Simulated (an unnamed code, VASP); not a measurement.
# Si8W18O19 (amorphous SiO2 against W(110), +6 O) in two plane-wave programs, part 2 of 2

Aim: how closely do two programs agree when they are given the same cell, functional and k mesh? Of the first pair: The structure shown is the start of the unnamed-code relaxation below; VASP solves that cell, so the two are compared at the walk's first step.

VASP 6.6.1 and the unnamed code.

So far: Set-up; the unnamed code: relaxation, PBE.

## Step 3: VASP: single point, PBE, start cell, pair 1

Level of this step: PBE, no spin polarisation; plane waves and PAW (W, Si, O) (VASP).

The same cell, functional, mesh and smearing now go to VASP, with its own data sets.

Lines of VASP's logs that name or quote its potential files are left out.

The input, INCAR:

```
SYSTEM = Si8W18O19
PREC = Accurate
ENCUT = 520
EDIFF = 1E-06
NELM = 120
ISMEAR = -1
SIGMA = 0.1
LREAL = Auto
ALGO = Normal
GGA = PE
NBANDS = 320
LASPH = .TRUE.
LORBIT = 11
LWAVE = .FALSE.
LCHARG = .FALSE.
ISIF = 2
GGA_COMPAT = .FALSE.
KPAR = 4
```

The input, POSCAR:

```
Si8W18O19
1.0
    9.5400000000      0.0000000000      0.0000000000
    0.0000000000      8.9944000000      0.0000000000
    0.0000000000      0.0000000000     17.3156600000
W Si O
36 16 38
Direct
    0.9991194969      0.9924397403      0.1953896069
    0.1660796646      0.9933847727      0.0674707173
    0.9977987421      0.2418949569      0.0662579422
    0.1660796646      0.2423396780      0.1942576835
    0.1654402516      0.9919283109      0.3237474055
    0.9991509434      0.2434625990      0.3233604725
    0.9990146751      0.4909832785      0.1943905112
    0.1659329140      0.4902383705      0.0656573298
    0.9995073375      0.7416837143      0.0672685881
    0.1655765199      0.7413279374      0.1945810902
    0.1687421384      0.4920839634      0.3226905587
    0.0004192872      0.7401271903      0.3231179175
    0.3323689727      0.9916614783      0.1952221284
    0.4979245283      0.9917948946      0.0663272437
    0.3338469602      0.2409943965      0.0637977415
    0.4985324948      0.2421729076      0.1937090472
    0.4996436059      0.9920728453      0.3229388888
    0.3322851153      0.2396268789      0.3218127406
    0.3322746331      0.4909610424      0.1941190806
    0.4973165618      0.4911166948      0.0640402965
    0.3310062893      0.7415391799      0.0660384877
    0.4989203354      0.7413057013      0.1929871573
    0.4961006289      0.4913390554      0.3221881234
    0.3333752621      0.7430178778      0.3213622813
    0.6654612159      0.9919283109      0.1945175639
    0.8323899371      0.9916281242      0.0662983681
    0.6654088050      0.2415614160      0.0660327126
    0.8320649895      0.2415725340      0.1946619418
    0.8318867925      0.9913390554      0.3238282572
    0.6648113208      0.2430178778      0.3228407118
    0.6651362683      0.4912834653      0.1935993199
    0.8320964361      0.4920506093      0.0658594590
    0.6649475891      0.7416503602      0.0655071767
    0.8320230608      0.7419950191      0.1946388414
    0.8318448637      0.4924730944      0.3223209511
    0.6637840671      0.7404051410      0.3218704918
    0.2209119497      0.0227252513      0.6514218921
    0.6809014675      0.3720314863      0.7723297870
    0.8481865828      0.6264008717      0.7838222742
    0.3343815514      0.5358778796      0.5539609810
    0.8360901468      0.3132504670      0.6162398661
    0.8445911950      0.6189184381      0.5933184181
    0.4082389937      0.2650982834      0.6451096868
    0.0488364780      0.8275260162      0.7900074268
    0.5651572327      0.7552143556      0.5842572561
    0.3562683438      0.9068531531      0.7946794982
    0.0124842767      0.1996464467      0.7453080044
    0.1091090147      0.7526460909      0.6103781202
    0.4519496855      0.2197811972      0.8310627490
    0.6596016771      0.0636062439      0.6058793023
    0.5644549266      0.6712287646      0.7657923521
    0.7966247379      0.9931846482      0.7202613126
    0.0933752621      0.0467846660      0.7150001790
    0.8572327044      0.1357956062      0.7692805241
    0.7105031447      0.3400671529      0.6805227176
    0.3452620545      0.9447989860      0.7025374719
    0.1790775681      0.9100440274      0.5819703090
    0.8187526205      0.4510917904      0.8091923727
    0.8442872117      0.6126478698      0.6877473917
    0.0481446541      0.2925931691      0.8314901078
    0.7040566038      0.7073623588      0.8156489559
    0.2598951782      0.1850484746      0.6180994545
    0.4233438155      0.0409477008      0.8435774322
    0.6318134172      0.0263163746      0.7056213855
    0.4115094340      0.2485880103      0.7384587131
    0.9820335430      0.2927710575      0.6659925178
    0.3760272537      0.3229565063      0.8926486198
    0.6967819706      0.6582873788      0.5536722250
    0.0070754717      0.9639998221      0.8556820820
    0.1940356394      0.4778528862      0.7551719080
    0.2066981132      0.8544650004      0.8304794619
    0.5244234801      0.1793004536      0.5962175279
    0.1869392034      0.5993951792      0.5883922415
    0.5604821803      0.7293871742      0.6773926030
    0.9957442348      0.6631681935      0.8275572516
    0.5864360587      0.9248977141      0.5574722534
    0.4431027254      0.7567264075      0.8116121476
    0.4254088050      0.6902850663      0.5444320344
    0.2555660377      0.5526327493      0.8020196747
    0.9599371069      0.7385150760      0.5657999753
    0.8255660377      0.9758071689      0.6282405637
    0.1729245283      0.2766054434      0.7882402403
    0.3198532495      0.4343369208      0.4797680250
    0.6242033543      0.2414724718      0.8287584764
    0.5502830189      0.4925953927      0.7685528591
    0.8755031447      0.4524926621      0.5612203058
    0.8784381551      0.8557102197      0.7592780177
    0.1057337526      0.7607622521      0.7038022230
    0.4067924528      0.4416748199      0.6254107554
    0.7696540881      0.1877056835      0.5602905116
```

The input, KPOINTS:

```
Automatic mesh
0
Gamma
2 2 1
0 0 0
```

PAW data sets: W, Si and O (PBE family, release 64).

Run with:

```bash
$ mpirun -np 8 vasp_std
```

Numbers of over 12 decimals in the logs are rounded to 6 here.

The program printed:

```text
[banner, memory and clock lines left out]
running    8 mpi-ranks, on    1 nodes
[...]
|                                                                             |
|           W    W    AA    RRRRR   N    N  II  N    N   GGGG   !!!           |
|           W    W   A  A   R    R  NN   N  II  NN   N  G    G  !!!           |
|           W    W  A    A  R    R  N N  N  II  N N  N  G       !!!           |
|           W WW W  AAAAAA  RRRRR   N  N N  II  N  N N  G  GGG   !            |
|           WW  WW  A    A  R   R   N   NN  II  N   NN  G    G                |
|           W    W  A    A  R    R  N    N  II  N    N   GGGG   !!!           |
|                                                                             |
|     For optimal performance we recommend to set                             |
|       NCORE = 2 up to number-of-cores-per-socket                            |
|     NCORE specifies how many cores store one orbital (NPAR=cpu/NCORE).      |
|     This setting can greatly improve the performance of VASP for DFT.       |
|     The default, NCORE=1 might be grossly inefficient on modern             |
|     multi-core architectures or massively parallel machines. Do your        |
|     Unfortunately you need to use the default for GW and RPA                |
|     calculations (for HF NCORE is supported but not extensively tested      |
|     yet).                                                                   |
|                                                                             |

 LDA part: xc-table for (Slater+PW92), standard interpolation
 POSCAR, INCAR and KPOINTS ok, starting setup
[...]
entering main loop
       N       E                     dE             d eps       ncg     rms          rms(c)
DAV:   1     0.320690332495E+04    0.32069E+04   -0.23999E+05  2560   0.143E+03
DAV:   2    -0.501099526395E+03   -0.37080E+04   -0.34984E+04  3192   0.361E+02
DAV:   3    -0.909475382263E+03   -0.40838E+03   -0.39992E+03  3352   0.118E+02
DAV:   4    -0.922351706322E+03   -0.12876E+02   -0.12666E+02  3200   0.209E+01
[...]
DAV:  29    -0.827124373023E+03   -0.96878E-06   -0.22224E-05  3328   0.893E-03    0.886E-03
DAV:  30    -0.827124374958E+03   -0.19352E-05   -0.51759E-06  2496   0.475E-03    0.984E-03
DAV:  31    -0.827124374885E+03    0.73655E-07   -0.11884E-06  1520   0.266E-03
   1 F= -.82712437E+03 E0= -.82638002E+03  d E =-.148872E+01
```

OUTCAR, selected parts (step 3):

```text
  FREE ENERGIE OF THE ION-ELECTRON SYSTEM (eV)
  ---------------------------------------------------
  free  energy   TOTEN  =      -827.1243748848 eV

  energy  without entropy=     -825.6356566141  energy(sigma->0) =     -826.38001575
```

The run ends at a pressure of -2.42 GPa, with forces up to 2.7 eV/Å.

## Step 4: Differences

Known differences besides the potentials themselves: the data sets hold 796 valence electrons in the unnamed code (on its default PAW (the set named soft_2) files) and 508 in VASP; the cutoff is 420 eV in the unnamed code and 520 eV in VASP (PREC = Accurate, projectors in real space). Total energies have different zeros and are not compared.

Forces on 8 of the 90 atoms, those with the largest forces and the largest differences (eV/Å; atoms numbered as in POSCAR):

```
atom         unnamed x, y, z            VASP x, y, z
Si40     0.159, 0.449, 1.167     0.151, 0.493, 1.202
Si41     0.140, 0.281, 0.884     0.164, 0.288, 0.856
Si49   0.360, -0.412, -1.545   0.369, -0.467, -1.586
 O60  -0.285, -0.511, -0.073   -0.569, -0.454, 0.158
 O67    -0.326, 0.236, 1.958    -0.377, 0.297, 2.034
 O70     1.009, 0.913, 0.520    0.380, 0.178, -0.352
 O79  -0.622, -1.030, -0.700    0.016, -0.287, 0.176
 O83  -0.146, -0.400, -2.565  -0.153, -0.456, -2.651
```

The forces differ by 130 meV/Å r.m.s., which is 35.9 % of the r.m.s. force of 0.363 eV/Å (both taken over all components).

## Step 5: unnamed code: relaxation, PBE

This run makes the geometry at which the two programs are then compared. The cell compared in this pair holds 1269.67 Å³, against 1485.80 Å³ for the pair before.

The structure compared here is the end of the unnamed-code relaxation.

This is the run of step 2 again, met here at its other cell.

## Step 6: VASP: single point, PBE, cell relaxed in part, pair 2

The same cell, functional, mesh and smearing now go to VASP, with its own data sets.

Edit INCAR of step 3 so:

```diff
@@ -2,3 +2,3 @@
 PREC = Accurate
-ENCUT = 520
+ENCUT = 600
 EDIFF = 1E-06
```

The input, POSCAR:

```
Si8W18O19
1.0
    9.5400000000      0.0000000000      0.0000000000
    0.0000000000      8.9944000000      0.0000000000
    0.0000000000      0.0000000000     14.7969020000
W Si O
36 16 38
Direct
    0.9981000000      0.9943800000      0.1754200000
    0.1739900000      0.9921800000      0.0231600000
    0.9953200000      0.2469200000      0.0137200000
    0.1637400000      0.2448300000      0.1757200000
    0.1662100000      0.9967200000      0.3239900000
    0.9957500000      0.2436300000      0.3207300000
    0.9952400000      0.4927200000      0.1737200000
    0.1613400000      0.4935700000      0.0111100000
    0.0024000000      0.7359500000      0.0218000000
    0.1627100000      0.7419600000      0.1759400000
    0.1606800000      0.4974300000      0.3231400000
    0.9980400000      0.7432800000      0.3213400000
    0.3300800000      0.9938800000      0.1794100000
    0.4933100000      0.9946900000      0.0215500000
    0.3321400000      0.2354400000      0.0297900000
    0.4967600000      0.2421100000      0.1759900000
    0.5009300000      0.9982400000      0.3258600000
    0.3300500000      0.2421900000      0.3259200000
    0.3310600000      0.4922200000      0.1754900000
    0.4923900000      0.4960600000      0.0254700000
    0.3335600000      0.7416000000      0.0346400000
    0.4973100000      0.7453900000      0.1764500000
    0.5021100000      0.4941700000      0.3204400000
    0.3382200000      0.7525800000      0.3242600000
    0.6617500000      0.9939400000      0.1775600000
    0.8248800000      0.9983600000      0.0329900000
    0.6692200000      0.2397900000      0.0140900000
    0.8294000000      0.2436800000      0.1760700000
    0.8323300000      0.9939900000      0.3223500000
    0.6687200000      0.2453700000      0.3221100000
    0.6617300000      0.4936700000      0.1696300000
    0.8322700000      0.4878800000      0.0251000000
    0.6625500000      0.7414900000      0.0106400000
    0.8302800000      0.7427800000      0.1716200000
    0.8345800000      0.4930900000      0.3192300000
    0.6694700000      0.7406800000      0.3173200000
    0.2237600000      0.0202300000      0.6573300000
    0.6946800000      0.3953500000      0.8135900000
    0.8470000000      0.6687700000      0.8251200000
    0.3387000000      0.5218800000      0.5199300000
    0.8455300000      0.3090300000      0.6358500000
    0.8392900000      0.6210100000      0.6049300000
    0.4145900000      0.2562900000      0.6404300000
    0.0709300000      0.8413000000      0.8013500000
    0.5517000000      0.7407900000      0.5635100000
    0.3715000000      0.9223400000      0.8251200000
    0.0272100000      0.1953000000      0.7787500000
    0.1225200000      0.7367000000      0.6063000000
    0.3116200000      0.3628500000      0.8169500000
    0.6592100000      0.0435400000      0.6033000000
    0.4539400000      0.6213600000      0.7595100000
    0.7988300000      0.9808600000      0.7295100000
    0.0856100000      0.0161000000      0.7301000000
    0.8639100000      0.1236100000      0.7792600000
    0.7236500000      0.3487400000      0.7107200000
    0.3542800000      0.9672100000      0.7199700000
    0.1930000000      0.8970000000      0.5778600000
    0.8254900000      0.4911300000      0.8665300000
    0.8228900000      0.6275000000      0.7159000000
    0.9950900000      0.2374000000      0.8908900000
    0.7164000000      0.7448400000      0.8879700000
    0.2590900000      0.1802800000      0.6143100000
    0.4697700000      0.0198200000      0.8903800000
    0.6315000000      0.0140800000      0.7197400000
    0.4350000000      0.2776900000      0.7484800000
    0.9981700000      0.2986600000      0.6884500000
    0.4027700000      0.3464300000      0.9186700000
    0.6967200000      0.6532300000      0.5485600000
    0.9881100000      0.9400400000      0.9558600000
    0.3151900000      0.5195700000      0.7567300000
    0.2056100000      0.9082500000      0.8665500000
    0.5279400000      0.1619800000      0.5871700000
    0.2004700000      0.5918200000      0.5643300000
    0.4905400000      0.6998800000      0.6633000000
    0.0107800000      0.6960200000      0.8719700000
    0.5737200000      0.9133200000      0.5386900000
    0.4269100000      0.7531400000      0.8324700000
    0.4372300000      0.6658500000      0.4894900000
    0.1831000000      0.4687200000      0.8923400000
    0.9668400000      0.7219900000      0.5656100000
    0.8109700000      0.9302600000      0.6241900000
    0.1957600000      0.2340200000      0.7975400000
    0.3127100000      0.4277300000      0.4234000000
    0.6657300000      0.2632100000      0.8865900000
    0.5756400000      0.5245100000      0.8081400000
    0.8737600000      0.4527000000      0.5715500000
    0.8907100000      0.8566000000      0.7884100000
    0.1262800000      0.7364700000      0.7171800000
    0.4203500000      0.4174300000      0.5882600000
    0.7816700000      0.1786000000      0.5729400000
```

KPOINTS is that of step 3.

Run with:

```bash
$ mpirun -np 8 vasp_std
```

The program printed:

```text
[banner, memory and clock lines left out]
running    8 mpi-ranks, on    1 nodes
[...]
[... a notice as in an earlier step ...]

 LDA part: xc-table for (Slater+PW92), standard interpolation
 POSCAR, INCAR and KPOINTS ok, starting setup
[...]
entering main loop
       N       E                     dE             d eps       ncg     rms          rms(c)
DAV:   1     0.340503643918E+04    0.34050E+04   -0.26587E+05  2560   0.163E+03
DAV:   2    -0.493289114116E+03   -0.38983E+04   -0.36835E+04  3056   0.399E+02
DAV:   3    -0.926261007523E+03   -0.43297E+03   -0.42467E+03  3440   0.123E+02
DAV:   4    -0.939297946301E+03   -0.13037E+02   -0.12910E+02  3096   0.221E+01
[...]
DAV:  22    -0.853112559799E+03   -0.25659E-05   -0.63386E-06  2880   0.608E-03    0.594E-03
DAV:  23    -0.853112560868E+03   -0.10691E-05   -0.23590E-06  1872   0.404E-03    0.388E-03
DAV:  24    -0.853112561164E+03   -0.29582E-06   -0.10187E-06  1536   0.272E-03
   1 F= -.85311256E+03 E0= -.85268133E+03  d E =-.862455E+00
```

From OUTCAR (step 6):

```text
  FREE ENERGIE OF THE ION-ELECTRON SYSTEM (eV)
  ---------------------------------------------------
  free  energy   TOTEN  =      -853.1125611638 eV

  energy  without entropy=     -852.2501061278  energy(sigma->0) =     -852.68133365
```

The run ends at a pressure of -0.35 GPa, with forces up to 0.52 eV/Å.

## Step 7: Side by side

What differs besides the data sets and the points named for the pairs above, as far as they apply: the data sets hold 796 valence electrons in the unnamed code (on its default PAW (the set named soft_2) files) and 508 in VASP; the cutoff is 420 eV in the unnamed code and 600 eV in VASP (PREC = Accurate, projectors in real space). Total energies have different zeros and are not compared.

Both answers:

```
      quantity  unnamed  VASP  difference
pressure (GPa)    1.01  -0.35       +1.36
```

Forces on 7 of the 90 atoms, those with the largest forces and the largest differences (eV/Å; atoms numbered as in POSCAR):

```
atom         unnamed x, y, z           VASP x, y, z
  W3    0.003, -0.001, 0.014   -0.041, 0.108, 0.403
  W8   -0.002, -0.001, 0.017   -0.122, 0.111, 0.490
 W15    0.003, 0.004, -0.007  -0.006, -0.180, 0.228
 W26   -0.013, 0.001, -0.014   -0.177, 0.124, 0.235
 W27     0.004, 0.000, 0.011   0.081, -0.094, 0.319
 W33     0.000, 0.008, 0.005  -0.075, -0.009, 0.317
 O79  -0.007, -0.008, -0.015  0.044, -0.060, -0.376
```

The forces differ by 87 meV/Å r.m.s., where the r.m.s. force is 0.005 eV/Å in the unnamed code and 0.088 eV/Å in VASP: the atoms lie near their places of rest in the unnamed code, so a percentage would say little (all taken over all components).

## Step 8: What came out

```yaml
r_m_s_force_difference_single_point_pbe_start_cell_pair_1: 36 % of the r.m.s. force
r_m_s_force_difference_single_point_pbe_cell_relaxed_in_part_pair_2: 87 meV/Å
difference_in_pressure_single_point_pbe_cell_relaxed_in_part_pair_2: 1.4 GPa
```

**Reading.** The r.m.s. force difference is 36 % of the r.m.s. force (single point, PBE, start cell, pair 1), beyond the 3 % picked in this series as the mark of a large difference. The data sets hold unlike numbers of valence electrons (796 in the unnamed code and 508 in VASP), so part of the differences may come from the potentials. What causes the difference of the single point, PBE, start cell, pair 1 pair stays open here. By the marks of this series, far apart in the single point, PBE, cell relaxed in part, pair 2 pair: the r.m.s. force difference, 87 meV/Å and the difference in pressure, 1.4 GPa. What causes the difference of the single point, PBE, cell relaxed in part, pair 2 pair stays open here. How closely two codes agree says nothing of how well the functional describes the real material.

[Lines on the potential files, build, host, timing and source positions are cut from VASP's logs without a mark.]

[Logs are printed without paths, hosts, clocks, repeated set-up lines and the standing remarks that a program may print on its own settings, such as how far it seeks lower states.]

[Hosts, paths, dates, database ids (printed as entryN), source tags and the programs' standing remarks are cut or masked in the printed files.]

[VASP runs that did not converge can be left out without a line of their own.]
